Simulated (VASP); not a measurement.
Method: PBE GGA with D3 dispersion (Becke-Johnson damping), VASP's PBE PAW potentials (set 64) (plane waves; VASP).

VASP ran on this input.

### INCAR
```
LVHAR = T
LWAVE = T
LORBIT = 11   ! lm-projected
LCHARG = F
SIGMA = 0.05   ! width (eV)
LASPH = T
EDIFF = 1E-6   ! SCF stop (eV)
GGA = PE   ! PBE
ENCUT = 500
LREAL = F   ! projection in real space or not
ISMEAR = 0
PREC = Normal
NELMIN = 4
NELM = 100   ! most electronic steps
IVDW = 12   ! D3, Becke-Johnson
SYSTEM = BN, 2 layers
ALGO = Normal
SYMPREC = 1E-4
```

**POSCAR**
```
BN, 2 layers
1
    2.5083506748     0.0000000000     0.0000000000
   -1.2541753374     2.1722957993    -0.0000000000
    0.0000000000    -0.0000000000    19.2630032663
B N
2 2
Direct
  0.6666670000   0.3333330000   0.4139107458
  0.3333330000   0.6666670000   0.5860892542
  0.3333330000   0.6666670000   0.4137982148
  0.6666670000   0.3333330000   0.5862017852
```

File KPOINTS:
```
Regular mesh
0
gamma
  12 12 1
```

POTCAR, in this order: B N (PBE.64 set). Program: vasp_std. Read from the step before: WAVECAR.

Task: What will the output report for the number of irreducible k-points (NKPTS), largest plane-wave count, number of space-group operations, FFT grid (NGX, NGY, NGZ)?

Result: 
```yaml
number of irreducible k-points (NKPTS): 19
largest_plane_wave_count: 2704
number_of_space_group_operations: 12
FFT grid (NGX, NGY, NGZ): 14 × 14 × 108
```

The cell is a sheet with vacuum, built from BN (hex).
